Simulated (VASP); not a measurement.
Method: PBE GGA, VASP's PBE PAW potentials (set 64) (plane waves; VASP).

The input files of a VASP run:

File POSCAR:
```
BN
1
    0.0000000000     5.5184100000     5.5184100000
    1.8394700000     0.0000000000     1.8394700000
    1.8394700000     1.8394700000     0.0000000000
B N
3 3
Direct
  0.0000000000   0.0000000000   0.0000000000
  0.3333330000   0.0000000000   0.0000000000
  0.6666670000   0.0000000000   0.0000000000
  0.2500000000   0.7500000000   0.7500000000
  0.5833330000   0.7500000000   0.7500000000
  0.9166670000   0.7500000000   0.7500000000
```

### INCAR
```
SYSTEM = BN
PREC = Accurate; ENCUT = 400; LREAL = .FALSE.
LASPH = .TRUE.
EDIFF = 1E-6; NELM = 100; ALGO = Normal
ISMEAR = 0; SIGMA = 0.01
GGA = PE
ISIF = 2
LWAVE = .FALSE.; LCHARG = .FALSE.
```

File KPOINTS:
```
Automatic mesh
0
Gamma
4 10 10
0 0 0
```

POTCAR, in this order: B N (PBE.64 set). Program: vasp_std.

At this cut-off the stress carries a Pulay error, which pulls relaxed volumes low.

Predict the energy per atom (σ→0), pressure.

| Property | Value |
|---|---|
| energy per atom (σ→0) | -8.713 eV/atom |
| pressure | -21.04 GPa |

### OSZICAR
```
...
DAV:   7    -0.523165764815E+02    0.16463E+00   -0.26171E-01  4632   0.420E+00    0.331E+00
DAV:   8    -0.522791405325E+02    0.37436E-01   -0.12922E-01  3816   0.277E+00    0.292E-01
DAV:   9    -0.522774391912E+02    0.17013E-02   -0.40613E-03  4904   0.447E-01    0.131E-01
DAV:  10    -0.522777170049E+02   -0.27781E-03   -0.75518E-04  4504   0.220E-01    0.307E-02
DAV:  11    -0.522777328560E+02   -0.15851E-04   -0.20970E-04  4648   0.932E-02    0.205E-02
DAV:  12    -0.522777271233E+02    0.57326E-05   -0.40432E-05  4640   0.431E-02    0.306E-03
DAV:  13    -0.522777273385E+02   -0.21516E-06   -0.48875E-07  3544   0.613E-03
   1 F= -.52277727E+02 E0= -.52277727E+02  d E =-.311405E-45
```

The structure is zinc-blende BN from a computed database's entry, with the cell stretched on purpose, which accounts for most of the negative pressure; how it stands against other phases isn't given here. The cell was not relaxed at this level. The run is one of a series of settings (here a 3×1×1 supercell of the two-atom cell, with the base run's 10×10×10 mesh cut to 4×10×10), some of them coarse on purpose.
